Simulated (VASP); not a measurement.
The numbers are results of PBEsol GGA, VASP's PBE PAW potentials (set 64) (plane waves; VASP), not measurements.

VASP ran on this input.

### POSCAR
```
OsRu3
1
    5.4304200000     0.0000000000     0.0000000000
   -2.7152100000     4.7028820000     0.0000000000
    0.0000000000     0.0000000000     4.2909800000
Ru Os
6 2
Direct
  0.8325600000   0.1674400000   0.7500000000
  0.1674400000   0.8325600000   0.2500000000
  0.6651200000   0.8325600000   0.2500000000
  0.3348800000   0.1674400000   0.7500000000
  0.8325600000   0.6651200000   0.7500000000
  0.1674400000   0.3348800000   0.2500000000
  0.6666670000   0.3333330000   0.2500000000
  0.3333330000   0.6666670000   0.7500000000
```

INCAR:
```
PREC=Accurate
ISMEAR=-1
EDIFF=1E-6   # SCF stop (eV)
LREAL=.FALSE.   # projection in real space or not
SIGMA=0.136
SYSTEM=OsRu3
ALGO=Normal
ISIF=2
NELM=100   # most electronic steps
LASPH=.TRUE.   # aspherical one-centre terms
LMAXMIX=6   # l cut-off of mixed one-centre charges
ENCUT=300   # plane-wave cut-off (eV)
LCHARG=.FALSE.
GGA=PS
LWAVE=.FALSE.
```

File KPOINTS:
```
Automatic
0
G
4 4 5
0 0 0
```

POTCAR, in this order: Ru_pv Os (PBE.64 set). Program: vasp_std.

The resulting files:

File OSZICAR:
```
       N       E                     dE             d eps       ncg     rms          rms(c)
DAV:   1     0.867198713702E+03    0.86720E+03   -0.43902E+04  1616   0.122E+03
DAV:   2    -0.374847042324E+02   -0.90468E+03   -0.86988E+03  1492   0.455E+02
DAV:   3    -0.902167382964E+02   -0.52732E+02   -0.50353E+02  1968   0.998E+01
DAV:   4    -0.922766062840E+02   -0.20599E+01   -0.20301E+01  1692   0.153E+01
DAV:   5    -0.923393997729E+02   -0.62793E-01   -0.62664E-01  1824   0.300E+00    0.415E+01
DAV:   6    -0.866393573600E+02    0.57000E+01   -0.14718E+01  1584   0.200E+01    0.137E+01
DAV:   7    -0.860539762355E+02    0.58538E+00   -0.33960E+00  1952   0.787E+00    0.259E+00
DAV:   8    -0.859657690098E+02    0.88207E-01   -0.63179E-01  1940   0.375E+00    0.225E+00
DAV:   9    -0.859231906454E+02    0.42578E-01   -0.76532E-02  1844   0.169E+00    0.717E-01
DAV:  10    -0.859184252201E+02    0.47654E-02   -0.13073E-02  1936   0.611E-01    0.149E-01
DAV:  11    -0.859183847707E+02    0.40449E-04   -0.65492E-04  1860   0.157E-01    0.795E-02
DAV:  12    -0.859184249285E+02   -0.40158E-04   -0.97528E-05  1604   0.519E-02    0.323E-02
DAV:  13    -0.859184065696E+02    0.18359E-04   -0.53964E-05  1980   0.419E-02    0.838E-03
DAV:  14    -0.859184059310E+02    0.63853E-06   -0.29741E-06  1292   0.956E-03
   1 F= -.85918406E+02 E0= -.85769191E+02  d E =-.298431E+00
```

### OUTCAR
```
------------------------ aborting loop because EDIFF is reached ----------------------------------------
  FORCE on cell =-STRESS in cart. coord.  units (eV):
  Direction    XX          YY          ZZ          XY          YZ          ZX
  --------------------------------------------------------------------------------------
  Total       -4.9116742     -4.9116749     -4.6814821      0.0000000     -0.0000000      0.0000000
  in kB      -71.8102010    -71.8102109    -68.4447214      0.0000000     -0.0000000      0.0000000
  external PRESSURE =     -70.6883778 kB  Pullay stress =       0.0000000 kB
  volume of cell :      109.59
      direct lattice vectors                 reciprocal lattice vectors
     5.430420000  0.000000000  0.000000000     0.184147819  0.106317786  0.000000000
    -2.715210000  4.702882000  0.000000000     0.000000000  0.212635571  0.000000000
     0.000000000  0.000000000  4.290980000     0.000000000  0.000000000  0.233046996
 POSITION                                       TOTAL-FORCE (eV/Angst)
 -----------------------------------------------------------------------------------
      4.06652      0.78745      3.21823         0.064976     -0.037514     -0.000000
     -1.35131      3.91543      1.07275        -0.064976      0.037514      0.000000
      1.35131      3.91543      1.07275         0.064976      0.037514      0.000000
      1.36390      0.78745      3.21823        -0.064976     -0.037514     -0.000000
      2.71521      3.12798      3.21823         0.000000      0.075028      0.000000
      0.00000      1.57490      1.07275         0.000000     -0.075028      0.000000
      2.71521      1.56763      1.07275         0.000000     -0.000000      0.000000
     -0.00000      3.13526      3.21823         0.000000      0.000000      0.000000
 -----------------------------------------------------------------------------------
    total drift:                               -0.002509      0.001449      0.000103
  FREE ENERGIE OF THE ION-ELECTRON SYSTEM (eV)
  ---------------------------------------------------
  free  energy   TOTEN  =       -85.9184059310 eV

  energy  without entropy=      -85.6199752103  energy(sigma->0) =      -85.76919057
```
(Selected blocks of OUTCAR.)

### OUTCAR
```
 val. band max:       11.5908672679   @ k =   0.2500   0.0000   0.4000

 cond. band min:      11.8165603409   @ k =   0.5000   0.0000   0.2000


 Fermi energy:        11.7413069926

 k-point     1 :       0.0000    0.0000    0.0000
  band No.  band energies     occupation
      1     -31.6287      2.00000
      2     -31.6112      2.00000
      3     -31.4442      2.00000
      4     -31.3647      2.00000
      5     -31.3647      2.00000
      6     -31.3534      2.00000
      7     -31.3533      2.00000
      8     -31.3144      2.00000
      9     -31.3144      2.00000
     10     -31.1490      2.00000
     11     -30.9947      2.00000
     12     -30.9946      2.00000
     13     -30.8788      2.00000
     14     -30.8788      2.00000
     15     -30.8722      2.00000
     16     -30.8713      2.00000
     17     -30.8599      2.00000
     18     -30.8599      2.00000
     19       2.8973      2.00000
     20       5.0798      2.00000
     21       5.3627      2.00000
     22       5.3627      2.00000
     23       5.4247      2.00000
     24       5.8029      2.00000
     25       5.9544      2.00000
     26       5.9544      2.00000
     27       6.1413      2.00000
     28       6.1413      2.00000
     29       6.2416      2.00000
     30       8.6163      2.00000
     31       8.6163      2.00000
     32       8.7017      2.00000
     33       9.0972      2.00000
     34       9.0972      2.00000
     35       9.2948      2.00000
     36       9.5371      2.00000
     37       9.6459      2.00000
     38       9.6459      2.00000
     39       9.7016      2.00000
     40       9.7017      2.00000
     41       9.7555      2.00000
     42       9.8179      2.00000
     43       9.8179      2.00000
     44      10.1674      1.99998
     45      10.1675      1.99998
     46      10.2470      1.99997
     47      10.3586      1.99992
     48      10.3586      1.99992
     49      12.7335      0.00136
     50      13.1069      0.00009
     51      13.1069      0.00009
...
```

This is a metal: the "val. band max" and "cond. band min" are only the levels on this k-mesh nearest to the Fermi energy, and their difference is no band gap. At this cut-off the stress carries a Pulay error, which pulls relaxed volumes low. Unless said otherwise, spin-orbit coupling is left out, though it shifts the bands of the heavy elements here.

The structure comes from a computed database's OsRu3 entry (P6_3/mmc); how it stands against other phases isn't given here. The cell was not relaxed at this level. The k-mesh is coarse (spacing up to 0.33 per Å, 2π included), so the numbers may not be converged in it.
